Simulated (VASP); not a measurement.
A cell of AlB2 (AlB2 type) near equilibrium:

```
AlB2
1.0
    1.50316    -2.60355     0.00000
    1.50316     2.60355     0.00000
    0.00000     0.00000     3.29222
Al B
1 2
Direct
  0.00000   0.00000   0.00000
  0.33333   0.66667   0.50000
  0.66667   0.33333   0.50000
```

Level of theory: PBE GGA, VASP's PBE PAW potentials (set 64) (plane waves; VASP).

| run | ΔE (meV/atom) | σxx | σyy | σzz | largest shear component, with its sign (GPa) | largest force (eV/Å) |
|---|---|---|---|---|---|---|
| as it is | 0.0 | 0.41 | 0.41 | 0.00 | 0.00 | 0.000 |
| after one change | 24.1 | 2.84 | 0.74 | 3.67 | 0.00 | 0.734 |
Stress is in GPa, positive when the cell is compressed.

Task: Which change was made?
A) isotropic strain of -1.5 %
B) biaxial strain of -1.0 % in the xz plane with the ions relaxed
C) atom 1 (Al) moved by 0.200 Å along x
D) isotropic strain of +4.0 %

Result: C, atom 1 (Al) moved by 0.200 Å along x

The compound is AlB2 in the AlB2 type structure. The electron count is odd and the run is not spin-polarised, which forces a metal.
